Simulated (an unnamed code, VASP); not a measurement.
# Cu (Cu(321) slab): VASP beside the unnamed code, part 2 of 2

One calculation is typed for both programs; each brings its own data sets. How far apart do they land? The cell is taken from a series of runs on this material, whose earlier steps may have relaxed, scaled, displaced or heated it; both programs get it as it stands.

VASP 6.6.1 and the unnamed code.

So far: Starting point; VASP: single point, PBE.

**3. The unnamed code: single point, PBE**

Level of this step: the unnamed code beside VASP: Kohn-Sham DFT, plane waves, PBE (unnamed code).

The unnamed code runs on its default PAW (the set named soft_2) files.

The same cell, functional, mesh and smearing now go to the unnamed code, which takes its cutoff from its data sets.

input.yaml reads:

```yaml
crystal:
  lattice:
    - [4.45195, 0.0, 0.0]
    - [-1.48398, 5.55255, 0.0]
    - [0.0, 0.0, 27.14368]
  atoms:
    - { symbol: Cu, position: [0.27943, 0.35101, 0.28252] }
    - { symbol: Cu, position: [0.71099, 0.14552, 0.29746] }
    - { symbol: Cu, position: [0.14112, 0.93027, 0.31285] }
    - { symbol: Cu, position: [0.56896, 0.71856, 0.32911] }
    - { symbol: Cu, position: [0.99475, 0.50988, 0.34667] }
    - { symbol: Cu, position: [0.42956, 0.29167, 0.36698] }
    - { symbol: Cu, position: [0.85697, 0.0731, 0.38437] }
    - { symbol: Cu, position: [0.28497, 0.85751, 0.40185] }
    - { symbol: Cu, position: [0.71405, 0.64426, 0.41966] }
    - { symbol: Cu, position: [0.14083, 0.4299, 0.43731] }
    - { symbol: Cu, position: [0.57027, 0.21439, 0.45542] }
    - { symbol: Cu, position: [0.99985, 0.99979, 0.47332] }
    - { symbol: Cu, position: [0.42828, 0.78551, 0.49102] }
    - { symbol: Cu, position: [0.85744, 0.57164, 0.50898] }
    - { symbol: Cu, position: [0.28586, 0.35736, 0.52668] }
    - { symbol: Cu, position: [0.71544, 0.14275, 0.54458] }
    - { symbol: Cu, position: [0.14488, 0.92724, 0.56269] }
    - { symbol: Cu, position: [0.57167, 0.71288, 0.58034] }
    - { symbol: Cu, position: [0.00074, 0.49963, 0.59815] }
    - { symbol: Cu, position: [0.42875, 0.28404, 0.61563] }
    - { symbol: Cu, position: [0.85616, 0.06548, 0.63302] }
    - { symbol: Cu, position: [0.29097, 0.84727, 0.65333] }
    - { symbol: Cu, position: [0.71676, 0.63858, 0.67089] }
    - { symbol: Cu, position: [0.14459, 0.42687, 0.68715] }
    - { symbol: Cu, position: [0.57473, 0.21163, 0.70254] }
    - { symbol: Cu, position: [0.00629, 0.00613, 0.71748] }
kpoints:
  mp_grid: { grid: [11, 8, 1] }
hamiltonian:
  xc: pbe
scf:
  occupations: { method: fermi_dirac, width: 0.1 }
output:
  forces: true
```

Launch:

```bash
$ dft run input.yaml --threads 6 --pin off --max-ram 102400MiB --backend cuda --events-out ev --progress --plain --runs-dir out
```

Numbers of over 12 decimals in the logs are rounded to 6 here.

The program printed:

```text
Warning: the atoms were moved onto the symmetric positions of the space group found under crystal.symmetry.tolerance 1.0e-5 (fractional; no operation is sought that the atoms, as they stand in a round, miss by more than twice it, and no atom is moved by as much as it), and the run uses the moved positions. Before a round's move an operation carried an atom to 5.00e-5 Å from where it should land, the largest such dist [...]
Engine: dft, x86_64-unknown-linux-gnu
Pseudopotentials: kind: paw
Pseudopotential: Cu, paw, valence charge 19, recommended cutoff 420 eV (normal), Cu.paw
Functional definition: PBE
  parameter kappa = 0.804
  parameter beta = 0.066725
  exchange = pbe_x(kappa = kappa, mu = beta*pi^2/3)
  correlation = pbe_c(beta = beta)
device memory: the entry about to start is reckoned to put 17.3 GiB on a device that reports 78.6 GiB free
GPU FFT provider: cuFFT
GPU libraries: cuBLAS 13.8.2, cuFFT 12.4.0, cuSOLVER 12.3.4
Crystal: 26 atoms, lattice volume = 670.983 Å³
Basis set: ecut = 420 eV, 13189 PW (Γ), exchange–correlation on 60×80×384 points (8 copies of the dense FFT grid, shifted against one another)
Bands: 273, of which v1, the nominal top of the filled ones, is band 247 counted from 1 (246 counted from 0)
Symmetry: 2 space group operations
Space group: P-1 (ITA 2), of the structure as read, at distance tolerance 8.8e-5 Å
k-points: 45 of 88
Non-local potential: Cu, projectors of the file, l = 0: 3, l = 1: 2, l = 2: 3, l = 3: 1
PAW form: soft (Blöchl's): semilocal exchange-correlation on the pseudo side does not see the compensation charge
PAW one-centre angular grid: Cu, 590 points (default); XC on 64 Gauss nodes
Initial density: superposition of atomic densities (neutral atoms: chi_scale 0, normalization atom), corrected by the library's trained network
Initial wavefunctions: pseudopotential atomic-orbital guess
GPU buffer pool allocated for 230400 grid points (all kernels)
GPU transforms: local potential and band sums: pruned to the plane-wave sphere, on 30×40×192
Functional: x = pbe(κ = 0.804, μ = 0.219515), c = pbe(β = 0.066725)
SCF iter   1: F=—  HF=-172249.762940 eV  |F-HF|=—  |Δ(HF+E_count)|=         —  Δρ=1.76e-3  dr2=2.06e-1  ethr=1.77e-3  ⟨swp⟩=6.0  Hψ=48015  notcnv=0  defer=117
preconditioner: auto → LDOS  [metal: Δε(μ)=0.003 eV  Ē_g=6.205 eV  σ=0.100 eV  W_gap=0.01  n_scr=202 (ndim 8)  ℏωp=24.2 eV  f_vac=0.505  D(μ)=8.41/eV (n_scr^D=36)  β→1.0]
SCF iter   2: F=—  HF=-172249.776593 eV  |F-HF|=—  |Δ(HF+E_count)|=   1.37e-2  Δρ=1.76e-3  dr2=1.53e-2  ethr=4.17e-5  ⟨swp⟩=2.2  Hψ=22376  notcnv=0  defer=389
SCF iter   3: F=—  HF=-172249.784052 eV  |F-HF|=—  |Δ(HF+E_count)|=   7.46e-3  Δρ=1.89e-3  dr2=1.45e-2  ethr=3.09e-6  ⟨swp⟩=2.0  Hψ=23194  notcnv=0  defer=389
SCF iter   4: F=—  HF=-172249.787868 eV  |F-HF|=—  |Δ(HF+E_count)|=   3.82e-3  Δρ=5.25e-4  dr2=1.49e-3  ethr=2.94e-6  ⟨swp⟩=2.0  Hψ=19001  notcnv=0  defer=389
SCF iter   5: F=—  HF=-172249.776295 eV  |F-HF|=—  |Δ(HF+E_count)|=   1.16e-2  Δρ=2.32e-4  dr2=2.26e-4  ethr=3.02e-7  ⟨swp⟩=3.0  Hψ=19821  notcnv=0  defer=389
SCF iter   6: F=—  HF=-172249.775416 eV  |F-HF|=—  |Δ(HF+E_count)|=   8.78e-4  Δρ=2.47e-5  dr2=4.96e-6  ethr=4.57e-8  ⟨swp⟩=2.1  Hψ=18430  notcnv=0  defer=389
SCF iter   7: F=—  HF=-172249.780737 eV  |F-HF|=—  |Δ(HF+E_count)|=   5.32e-3  Δρ=2.30e-5  dr2=3.22e-6  ethr=1.00e-9  ⟨swp⟩=3.0  Hψ=24891  notcnv=0  defer=380
SCF iter   8: F=—  HF=-172249.780739 eV  |F-HF|=—  |Δ(HF+E_count)|=   1.45e-6  Δρ=1.18e-5  dr2=7.37e-7  ethr=6.51e-10  ⟨swp⟩=2.0  Hψ=18168  notcnv=0  defer=380
SCF iter   9: F=—  HF=-172249.780739 eV  |F-HF|=—  |Δ(HF+E_count)|=   2.02e-7  Δρ=4.72e-6  dr2=1.10e-7  ethr=1.49e-10  ⟨swp⟩=2.0  Hψ=18079  notcnv=0  defer=380
SCF iter  10: F=-172249.780739 eV  HF=-172249.780739 eV  |F-HF|=1.58e-7  |Δ(HF+E_count)|=   3.63e-7  Δρ=3.44e-6  dr2=6.79e-8  ethr=2.02e-11  ⟨swp⟩=4.5  Hψ=42911  notcnv=0
SCF 1 converged in 10 iterations: F = -172249.780739 eV  dr2 = 6.79e-8
  greatest PAW one-centre occupation: 1.000 electrons in one spin orbital (limit 2), on the Cu atom at site 25 (counted from 0), in its partial waves of l = 0
SCF converged after 10 iterations
Free energy (F): -172249.780739 eV
Harris-Foulkes:  -172249.780739 eV  (|F-HF|=1.58e-7)
Internal energy: -172249.504610 eV  (E = F + TS)
E sigma→0 (E₀):  -172249.642674 eV
Entropy (-TS):   -0.276129 eV (-10.620 meV/atom)
Fermi energy:    5.291135 eV
--- Per-component energies (eV) ---
  E_band       = -14940.865689
  E_kinetic    = 7790.846690
  E_local      = -1278310.012104  (includes V_loc(G=0)·N_el)
  E_nonlocal   = 10163.745494
  E_hartree    = 630099.629310
  E_xc         = -2315.278486
  E_vxc        = -2986.569073  (∫ρ·V_xc dr)
  E_paw        = -43261.950437  (= ΣΔE_a)
  E_vpaw       = -11798.350536  (= ΣTr[D̂ρ^β])
  E_aug_tail   = 0.006953  (compensation charges beyond the density's cutoff)
  E_ewald      = 503583.507970
  E_smearing   = -0.276129  (= −TS)
  E_closure    = -0.000000  (closes the sum)
  Σ components = -172249.780739   (vs F -172249.780739, Δ=0.00e0)
--- Forces (eV/Å), atoms counted from 1 ---
  atom   1  Cu    -0.00442735     0.00408718     0.00733354
  atom   2  Cu     0.00979500    -0.01411495    -0.00777972
  atom   3  Cu     0.00117866    -0.00101086    -0.01018733
  atom   4  Cu     0.00326353     0.00491363     0.00036918
  atom   5  Cu     0.01263476    -0.00421862     0.01003633
  atom   6  Cu     0.00569640    -0.00930996     0.00798623
  atom   7  Cu     0.00064508    -0.00905353     0.01320612
  atom   8  Cu    -0.00039376     0.00535238     0.00161189
  atom   9  Cu     0.00211104     0.00383155    -0.00091100
  atom  10  Cu    -0.00240348    -0.00500694     0.00811830
  atom  11  Cu    -0.00109599     0.00969416    -0.00997258
  atom  12  Cu    -0.00571108     0.01246722    -0.00683165
  atom  13  Cu     0.00404151     0.00317880     0.00094762
  atom  14  Cu    -0.00404151    -0.00317880    -0.00094762
  atom  15  Cu     0.00571108    -0.01246722     0.00683165
  atom  16  Cu     0.00109599    -0.00969416     0.00997258
  atom  17  Cu     0.00240348     0.00500694    -0.00811830
  atom  18  Cu    -0.00211104    -0.00383155     0.00091100
  atom  19  Cu     0.00039376    -0.00535238    -0.00161189
  atom  20  Cu    -0.00064508     0.00905353    -0.01320612
  atom  21  Cu    -0.00569640     0.00930996    -0.00798623
  atom  22  Cu    -0.01263476     0.00421862    -0.01003633
  atom  23  Cu    -0.00326353    -0.00491363    -0.00036918
  atom  24  Cu    -0.00117866     0.00101086     0.01018733
  atom  25  Cu    -0.00979500     0.01411495     0.00777972
  atom  26  Cu     0.00442735    -0.00408718    -0.00733354
  max |Σ_I F_I| component: 5.20e-18 eV/Å
```

Run time: 7.4 s. Hardware: 1 × NVIDIA H100 80GB HBM3 with 6 threads of AMD EPYC 7R13 (Zen 3), shared host; peak memory 1.3 GiB.

**4. Comparison**

Known differences besides the potentials themselves: the data sets hold 494 valence electrons in the unnamed code (on its default PAW (the set named soft_2) files) and 286 in VASP; the cutoff is 420 eV in the unnamed code and 520 eV in VASP. Total energies have different zeros and are not compared.

The largest component of a force difference here is 35 meV/Å. Where the cell holds vacuum, a pressure given here is an average over it and none of the material.

**5. Results**

- r.m.s. force difference (single point, PBE): 7.9 meV/Å

In words: The r.m.s. force difference is 7.9 meV/Å (single point, PBE), within the 12 meV/Å picked in this series as the mark of a large difference. The data sets hold unlike numbers of valence electrons (494 in the unnamed code and 286 in VASP), so part of the differences may come from the potentials. How closely two codes agree says nothing of how well the functional describes the real material.

[Lines on the potential files, build, host, timing and source positions are cut from VASP's logs without a mark.]

[Logs are printed without paths, hosts, clocks, repeated set-up lines and the standing remarks that a program may print on its own settings, such as how far it seeks lower states.]

[Hosts, paths, dates, database ids (printed as entryN), source tags and the programs' standing remarks are cut or masked in the printed files.]

[VASP runs that did not converge can be left out without a line of their own.]
